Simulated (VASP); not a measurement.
A 63-atom supercell of PbTe (rock salt) holds Pb vacancy in charge state -1. It is relaxed twice, with the total moment held at 1 and at 3 μB. All values below come from PBE GGA, VASP's PBE PAW potentials (set 64) (plane waves; VASP). Settings: PREC = Normal, LREAL = Auto, ISYM = 0, NELECT = 317.0, EDIFF = 1E-5, 400 eV cut-off, 1×1×1 Γ-centred mesh, Gaussian smearing of 0.050 eV, potentials Te Pb.

The cell is charged, with a uniform compensating background. The supercell is sampled at Γ alone, which is coarse: total energies, pressure and levels can be off, energies of defects by several tenths of an eV. Spin–orbit coupling is left out, though it is strong in Pb and Te and narrows the gap of PbTe, so the splitting between the spin states holds only for this scalar-relativistic level.

Question: Which spin state lies lower, and by how much?

Answer: The state with 1 μB lies lower, by 0.73 eV.

The cell is a supercell with a defect, built from PbTe (rock salt).
